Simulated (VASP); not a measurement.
Level of theory: PBE GGA, VASP's PBE PAW potentials (set 64) (plane waves; VASP).

The input files of a VASP run:

**KPOINTS**
```
Automatic
0
gamma
  4 4 1
0 0 0
```

File POSCAR:
```
Ge(111) with 2 Br
1
    8.1458700000     0.0000000000     0.0000000000
   -4.0729350000     7.0545300000     0.0000000000
    0.0000000000     0.0000000000    29.7179970000
Ge H Br
32 4 2
Direct
  0.0000342586   0.0000171293   0.3060350389
  0.1665504513   0.3332747257   0.3329165639
  0.1677985766   0.3338987883   0.4165818967
  0.3347352168   0.1673681084   0.4450504329
  0.3353153009   0.1676581504   0.5292332056
  0.0018649545   0.0009324772   0.5578289117
  0.9853976348   0.9926988174   0.6420283834
  0.1649383071   0.3324686536   0.6654220991
  0.0000342586   0.5000171293   0.3060350389
  0.1665504513   0.8332747257   0.3329165639
  0.1677985766   0.8338987883   0.4165818967
  0.3347352168   0.6673681084   0.4450504329
  0.3353153009   0.6676581504   0.5292332056
  0.0018649545   0.5009324772   0.5578289117
  0.9853976348   0.4926988174   0.6420283834
  0.1649383071   0.8324686536   0.6654220991
  0.4998418556   0.9999209278   0.3063066182
  0.6667890017   0.3333940008   0.3329091637
  0.6678451474   0.3339220737   0.4166525930
  0.8347076741   0.1673543370   0.4448286587
  0.8373044282   0.1686527141   0.5288873929
  0.5053230264   0.0026615132   0.5571935343
  0.5053909075   0.0026954537   0.6422766836
  0.6585369614   0.3292679807   0.6744441564
  0.4998418556   0.4999209278   0.3063066182
  0.6667890017   0.8333940008   0.3329091637
  0.6678451474   0.8339220737   0.4166525930
  0.8347076741   0.6673543370   0.4448286587
  0.8373044282   0.6686527141   0.5288873929
  0.5053230264   0.5026615132   0.5571935343
  0.5053909075   0.5026954537   0.6422766836
  0.6585369614   0.8292679807   0.6744441564
  0.9998920236   0.9999460118   0.2531825458
  0.9998920236   0.4999460118   0.2531825458
  0.5005192575   0.0002596287   0.2535218843
  0.5005192575   0.5002596287   0.2535218843
  0.1672160161   0.8336075080   0.7451762370
  0.1672160161   0.3336075080   0.7451762370
```

### INCAR
```
SYSTEM  =  Ge(111) with 2 Br
PREC  =  Normal; ENCUT  =  450; LREAL  =  Auto
LASPH  =  .TRUE.; SYMPREC  =  1E-4
EDIFF  =  1E-5; NELM  =  100; NELMIN  =  4
ALGO  =  Normal; LMAXMIX  =  4
ISMEAR  =  0; SIGMA  =  0.05
GGA  =  PE
IBRION  =  2; NSW  =  120; ISIF  =  2
EDIFFG  =  -0.03
LWAVE  =  .TRUE.; LCHARG  =  .FALSE.
DIPOL  =  0.5 0.5 0.5
LDIPOL  =  .TRUE.; IDIPOL  =  3
```

POTCAR, in this order: Ge H Br (PBE.64 set). Program: vasp_std.

Output of the run:

### OUTCAR
```
 ion  position               nearest neighbor table
   1  0.000  0.000  0.306-  33 1.57  26 2.48   2 2.48  10 2.48
   2  0.167  0.333  0.333-  25 2.48   1 2.48   9 2.48   3 2.49
   3  0.168  0.334  0.417-   2 2.49  20 2.50   4 2.50  12 2.50
   4  0.335  0.167  0.445-  19 2.50   3 2.50  11 2.50   5 2.50
   5  0.335  0.168  0.529-   6 2.50   4 2.50  30 2.51  22 2.51
   6  0.002  0.001  0.558-  29 2.50  21 2.50   5 2.50   7 2.50
   7  0.985  0.993  0.642-   8 2.50  16 2.50  32 2.50   6 2.50
   8  0.165  0.332  0.665-  38 2.37   7 2.50  15 2.50  31 2.50
   9  0.000  0.500  0.306-  34 1.57  18 2.48  10 2.48   2 2.48
  10  0.167  0.833  0.333-  17 2.48   9 2.48   1 2.48  11 2.49
  11  0.168  0.834  0.417-  10 2.49  28 2.50  12 2.50   4 2.50
  12  0.335  0.667  0.445-  27 2.50  11 2.50   3 2.50  13 2.50
  13  0.335  0.668  0.529-  14 2.50  12 2.50  22 2.51  30 2.51
  14  0.002  0.501  0.558-  21 2.50  29 2.50  13 2.50  15 2.50
  15  0.985  0.493  0.642-  16 2.50   8 2.50  24 2.50  14 2.50
  16  0.165  0.832  0.665-  37 2.37  15 2.50   7 2.50  23 2.50
  17  0.500  1.000  0.306-  35 1.57  10 2.48  18 2.48  26 2.48
  18  0.667  0.333  0.333-  17 2.48  25 2.48   9 2.48  19 2.49
  19  0.668  0.334  0.417-  18 2.49  20 2.50  28 2.50   4 2.50
  20  0.835  0.167  0.445-   3 2.50  19 2.50  27 2.50  21 2.50
  21  0.837  0.169  0.529-  22 2.49  14 2.50   6 2.50  20 2.50
  22  0.505  0.003  0.557-  21 2.49  13 2.51   5 2.51  23 2.53
  23  0.505  0.003  0.642-  24 2.50  32 2.50  16 2.50  22 2.53
  24  0.659  0.329  0.674-  23 2.50  31 2.50  15 2.50
  25  0.500  0.500  0.306-  36 1.57   2 2.48  26 2.48  18 2.48
  26  0.667  0.833  0.333-  25 2.48  17 2.48   1 2.48  27 2.49
  27  0.668  0.834  0.417-  26 2.49  28 2.50  20 2.50  12 2.50
  28  0.835  0.667  0.445-  11 2.50  27 2.50  19 2.50  29 2.50
  29  0.837  0.669  0.529-  30 2.49   6 2.50  14 2.50  28 2.50
  30  0.505  0.503  0.557-  29 2.49   5 2.51  13 2.51  31 2.53
  31  0.505  0.503  0.642-  32 2.50  24 2.50   8 2.50  30 2.53
  32  0.659  0.829  0.674-  31 2.50  23 2.50   7 2.50
  33  1.000  1.000  0.253-   1 1.57
  34  1.000  0.500  0.253-   9 1.57
  35  0.501  0.000  0.254-  17 1.57
  36  0.501  0.500  0.254-  25 1.57
  37  0.167  0.834  0.745-  16 2.37
  38  0.167  0.334  0.745-   8 2.37
  LATTYP: Found a hexagonal cell.
...
```

OSZICAR:
```
       N       E                     dE             d eps       ncg     rms          rms(c)
DAV:   1     0.811060269625E+03    0.81106E+03   -0.43897E+04  1302   0.104E+03
DAV:   2    -0.521006986887E+02   -0.86316E+03   -0.83708E+03  1836   0.188E+02
DAV:   3    -0.156672695989E+03   -0.10457E+03   -0.10297E+03  1492   0.695E+01
DAV:   4    -0.161178951916E+03   -0.45063E+01   -0.44656E+01  1692   0.155E+01
DAV:   5    -0.161327528699E+03   -0.14858E+00   -0.14833E+00  1764   0.271E+00    0.136E+01
DAV:   6    -0.159764716334E+03    0.15628E+01   -0.95401E-01  1572   0.296E+00    0.833E+00
DAV:   7    -0.159188850366E+03    0.57587E+00   -0.31799E+00  1543   0.448E+00    0.162E+00
DAV:   8    -0.159149065791E+03    0.39785E-01   -0.33823E-01  1644   0.281E+00    0.107E+00
DAV:   9    -0.159138630011E+03    0.10436E-01   -0.12050E-01  1644   0.196E+00    0.628E-01
DAV:  10    -0.159134449044E+03    0.41810E-02   -0.11935E-01  1644   0.137E+00    0.234E-01
DAV:  11    -0.159136888150E+03   -0.24391E-02   -0.39678E-02  1487   0.585E-01    0.155E-01
DAV:  12    -0.159137231506E+03   -0.34336E-03   -0.44641E-03  1732   0.178E-01    0.119E-01
DAV:  13    -0.159137570308E+03   -0.33880E-03   -0.20119E-03  1540   0.143E-01    0.566E-02
DAV:  14    -0.159137523034E+03    0.47274E-04   -0.95533E-04  1511   0.855E-02    0.327E-02
DAV:  15    -0.159137813686E+03   -0.29065E-03   -0.24508E-04  1535   0.362E-02    0.241E-02
DAV:  16    -0.159138495885E+03   -0.68220E-03   -0.17343E-04  1394   0.303E-02    0.134E-02
DAV:  17    -0.159138860992E+03   -0.36511E-03   -0.78032E-05  1335   0.211E-02    0.105E-02
DAV:  18    -0.159139112005E+03   -0.25101E-03   -0.65430E-05  1330   0.167E-02    0.810E-03
DAV:  19    -0.159139172101E+03   -0.60096E-04   -0.62862E-06  1047   0.748E-03    0.619E-03
DAV:  20    -0.159139263132E+03   -0.91032E-04   -0.11147E-05   938   0.929E-03    0.367E-03
DAV:  21    -0.159139316182E+03   -0.53050E-04   -0.72332E-06   941   0.658E-03    0.487E-03
DAV:  22    -0.159139345005E+03   -0.28823E-04   -0.24247E-06   890   0.577E-03    0.114E-03
DAV:  23    -0.159139374133E+03   -0.29128E-04   -0.47560E-06   949   0.482E-03    0.296E-03
DAV:  24    -0.159139380726E+03   -0.65934E-05   -0.12667E-06   765   0.365E-03
   1 F= -.15913938E+03 E0= -.15913407E+03  d E =-.159139E+03
       N       E                     dE             d eps       ncg     rms          rms(c)
DAV:   1    -0.159139476778E+03   -0.10264E-03   -0.82832E-03  1387   0.224E-01    0.566E-02
DAV:   2    -0.159139543401E+03   -0.66623E-04   -0.73320E-04  1564   0.647E-02    0.164E-02
DAV:   3    -0.159139546378E+03   -0.29774E-05   -0.50517E-05  1468   0.248E-02    0.975E-03
DAV:   4    -0.159139547292E+03   -0.91372E-06   -0.85254E-06  1028   0.185E-02
   2 F= -.15913955E+03 E0= -.15913430E+03  d E =-.166566E-03
       N       E                     dE             d eps       ncg     rms          rms(c)
DAV:   1    -0.159139569775E+03   -0.23397E-04   -0.50018E-04  1437   0.566E-02    0.131E-02
DAV:   2    -0.159139575244E+03   -0.54693E-05   -0.56513E-05  1460   0.204E-02    0.370E-03
DAV:   3    -0.159139575530E+03   -0.28632E-06   -0.46244E-06   892   0.111E-02    0.220E-03
DAV:   4    -0.159139575504E+03    0.25958E-07   -0.85412E-07   731   0.678E-03
   3 F= -.15913958E+03 E0= -.15913431E+03  d E =-.194778E-03
       N       E                     dE             d eps       ncg     rms          rms(c)
DAV:   1    -0.159139657537E+03   -0.82007E-04   -0.26779E-03  1350   0.128E-01    0.308E-02
DAV:   2    -0.159139677215E+03   -0.19678E-04   -0.22458E-04  1564   0.355E-02    0.876E-03
DAV:   3    -0.159139677652E+03   -0.43674E-06   -0.14210E-05   988   0.142E-02    0.494E-03
DAV:   4    -0.159139677746E+03   -0.93712E-07   -0.28810E-06   956   0.111E-02
   4 F= -.15913968E+03 E0= -.15913446E+03  d E =-.102241E-03
```

**OUTCAR**
```
------------------------ aborting loop because EDIFF is reached ----------------------------------------
  FORCE on cell =-STRESS in cart. coord.  units (eV):
  Direction    XX          YY          ZZ          XY          YZ          ZX
  --------------------------------------------------------------------------------------
  Total        2.6966390      2.8892016     -0.2400967     -0.1667643     -0.3388065     -0.5868304
  in kB        2.5299288      2.7105869     -0.2252536     -0.1564547     -0.3178610     -0.5505516
  external PRESSURE =       1.6717541 kB  Pullay stress =       0.0000000 kB
  volume of cell :     1707.75
      direct lattice vectors                 reciprocal lattice vectors
     8.145870000  0.000000000  0.000000000     0.122761596  0.070876444  0.000000000
    -4.072935000  7.054530000  0.000000000     0.000000000  0.141752888  0.000000000
     0.000000000  0.000000000 29.717997000     0.000000000  0.000000000  0.033649643
 POSITION                                       TOTAL-FORCE (eV/Angst)
 -----------------------------------------------------------------------------------
      4.07268      7.05438      9.09448         0.011226      0.006481     -0.001807
     -0.00108      2.35088      9.89271         0.011552      0.006669      0.023032
      0.00703      2.35556     12.38165         0.009797      0.005656     -0.027128
      2.04538      1.18090     13.22623         0.004223      0.002438      0.001405
      2.04886      1.18292     15.72896        -0.003690     -0.002130      0.006599
      0.01080      0.00623     16.57702        -0.006766     -0.003906     -0.005203
      3.98361      7.00296     19.08014         0.006371      0.003678     -0.004907
     -0.00979      2.34585     19.77631        -0.003435     -0.001983     -0.001226
      6.10915      3.52712      9.09448         0.011226      0.006481     -0.001807
     -2.03755      5.87815      9.89271         0.011552      0.006669      0.023032
     -2.02944      5.88283     12.38165         0.009797      0.005656     -0.027128
      0.00891      4.70817     13.22623         0.004223      0.002438      0.001405
      0.01240      4.71018     15.72896        -0.003690     -0.002130      0.006599
     -2.02567      3.53350     16.57702        -0.006766     -0.003906     -0.005203
      6.02008      3.47569     19.08014         0.006371      0.003678     -0.004907
     -2.04626      5.87312     19.77631        -0.003435     -0.001983     -0.001226
     -0.00054      7.05422      9.10295         0.004732      0.002732     -0.007307
      4.07443      2.35237      9.89338        -0.015840     -0.009145      0.010550
      4.08069      2.35598     12.38113         0.000824      0.000476      0.012047
      6.11836      1.18093     13.21918         0.003824      0.002208     -0.008063
      6.13395      1.18993     15.71648        -0.003173     -0.001832     -0.008559
      4.10528      0.01867     16.55832        -0.000496     -0.000286      0.003549
      4.10451      0.01823     19.08855        -0.006285     -0.003629      0.009212
      4.02257      2.32243     20.04248        -0.008563     -0.004944     -0.004527
      2.03593      3.52696      9.10295         0.004732      0.002732     -0.007307
      2.03796      5.87963      9.89338        -0.015840     -0.009145      0.010550
      2.04422      5.88325     12.38113         0.000824      0.000476      0.012047
      4.08189      4.70820     13.21918         0.003824      0.002208     -0.008063
      4.09749      4.71720     15.71648        -0.003173     -0.001832     -0.008559
      2.06881      3.54594     16.55832        -0.000496     -0.000286      0.003549
      2.06804      3.54550     19.08855        -0.006285     -0.003629      0.009212
      1.98610      5.84969     20.04248        -0.008563     -0.004944     -0.004527
      4.07218      7.05409      7.52428        -0.002206     -0.001274     -0.001443
      6.10865      3.52683      7.52428        -0.002206     -0.001274     -0.001443
      4.07607      0.00181      7.53351         0.000509      0.000294     -0.000821
      2.03960      3.52908      7.53351         0.000509      0.000294     -0.000821
     -2.03329      5.88061     22.14426        -0.002605     -0.001504      0.004598
      0.00318      2.35334     22.14426        -0.002605     -0.001504      0.004598
 -----------------------------------------------------------------------------------
    total drift:                                0.110372      0.072159      0.014434
  FREE ENERGIE OF THE ION-ELECTRON SYSTEM (eV)
  ---------------------------------------------------
  free  energy   TOTEN  =      -159.1396777456 eV

  energy  without entropy=     -159.1292464561  energy(sigma->0) =     -159.13446210

 reached required accuracy - stopping structural energy minimisation
```
(Selected blocks of OUTCAR.)

### CONTCAR
```
Ge(111) with 2 Br
   1.00000000000000
     8.1458700000000004    0.0000000000000000    0.0000000000000000
    -4.0729350000000002    7.0545299999999997    0.0000000000000000
     0.0000000000000000    0.0000000000000000   29.7179970000000004
  Ge              H               Br
    32     4     2
Direct
     0.9999585776784107    0.9999792888392017    0.3060259416102574
     0.1664897186862278    0.3332443593931161    0.3328862510961980
     0.1678168738599580    0.3339079369299767    0.4166380716460255
     0.3347922491488908    0.1673966245744442    0.4450578421219856
     0.3353625206845066    0.1676817602922547    0.5292737814705331
     0.0017674840329110    0.0008837419664581    0.5578106669069273
     0.9853787287848450    0.9926893643924191    0.6420400155507062
     0.1650631096445909    0.3325310548722976    0.6654656235464472
     0.9999585776784107    0.4999792888392018    0.3060259416102574
     0.1664897186862278    0.8332443593931160    0.3328862510961980
     0.1678168738599580    0.8339079369299767    0.4166380716460255
     0.3347922491488908    0.6673966245744442    0.4450578421219856
     0.3353625206845066    0.6676817602922547    0.5292737814705331
     0.0017674840329110    0.5008837419664581    0.5578106669069273
     0.9853787287848450    0.4926893643924189    0.6420400155507062
     0.1650631096445909    0.8325310548722976    0.6654656235464472
     0.4999123794156334    0.9999561897078131    0.3063110041120803
     0.6669105758646748    0.3334547878823342    0.3329088131517770
     0.6679357363939022    0.3339673681969524    0.4166207650442900
     0.8347995496407986    0.1674002747703971    0.4448206294992619
     0.8373524439239561    0.1686767219619768    0.5288540471643318
     0.5052938892602648    0.0026469446301359    0.5571814001621328
     0.5051686654916785    0.0025843326958383    0.6423229957922384
     0.6584223131598743    0.3292106565799384    0.6744222015702434
     0.4999123794156334    0.4999561897078132    0.3063110041120803
     0.6669105758646748    0.8334547878823342    0.3329088131517770
     0.6679357363939022    0.8339673681969524    0.4166207650442900
     0.8347995496407986    0.6674002747703971    0.4448206294992619
     0.8373524439239561    0.6686767219619768    0.5288540471643318
     0.5052938892602648    0.5026469446301358    0.5571814001621328
     0.5051686654916785    0.5025843326958384    0.6423229957922384
     0.6584223131598743    0.8292106565799384    0.6744222015702434
     0.9998763166282764    0.9999381583141382    0.2531894466439941
     0.9998763166282764    0.4999381583141382    0.2531894466439941
     0.5005132812405265    0.0002566405702624    0.2534999042027755
     0.5005132812405265    0.5002566405702624    0.2534999042027755
     0.1671865865600872    0.8335927932300439    0.7451465988077995
     0.1671865865600872    0.3335927932300440    0.7451465988077995
```

### OUTCAR
```
 val. band max:       -1.1735553814   @ k =   0.5000   0.0000   0.0000

 cond. band min:      -1.1220264310   @ k =   0.2500   0.0000   0.0000


 Fermi energy:        -1.1325580409

 k-point     1 :       0.0000    0.0000    0.0000
  band No.  band energies     occupation
      1     -15.7915      2.00000
      2     -15.6821      2.00000
      3     -13.1595      2.00000
      4     -12.7277      2.00000
      5     -12.1277      2.00000
      6     -11.5331      2.00000
      7     -11.2712      2.00000
      8     -11.2574      2.00000
      9     -11.2568      2.00000
     10     -10.9697      2.00000
     11     -10.9675      2.00000
     12     -10.9560      2.00000
     13     -10.5398      2.00000
     14     -10.5325      2.00000
     15     -10.5175      2.00000
     16      -9.9989      2.00000
     17      -9.9543      2.00000
     18      -9.9202      2.00000
     19      -9.3008      2.00000
     20      -9.2634      2.00000
     21      -9.2199      2.00000
     22      -8.6084      2.00000
     23      -8.5621      2.00000
     24      -8.5264      2.00000
     25      -8.2452      2.00000
     26      -8.2354      2.00000
     27      -8.2274      2.00000
     28      -8.1521      2.00000
     29      -8.1324      2.00000
     30      -8.0146      2.00000
     31      -8.0004      2.00000
     32      -6.9153      2.00000
     33      -5.5355      2.00000
     34      -5.0941      2.00000
     35      -5.0935      2.00000
     36      -5.0905      2.00000
     37      -4.7951      2.00000
     38      -4.4202      2.00000
     39      -4.2585      2.00000
     40      -4.1497      2.00000
     41      -4.1291      2.00000
     42      -4.1185      2.00000
     43      -4.0511      2.00000
     44      -3.9898      2.00000
     45      -3.7213      2.00000
     46      -3.6897      2.00000
     47      -3.6756      2.00000
     48      -3.5388      2.00000
     49      -3.5337      2.00000
     50      -3.3889      2.00000
     51      -3.3879      2.00000
...
```

The cell is a thin slab with vacuum, built from Ge (diamond). One face is capped with H; on the other, Br covers half of the top Ge atoms and the other two keep dangling bonds. The run has no spin polarisation and symmetry keeps these two atoms equivalent, so magnetic order or buckling between them wasn't tried. The dangling-bond band is half filled and this state is a metal: the small distance between the printed band edges comes from the coarse k-mesh and is no real gap.
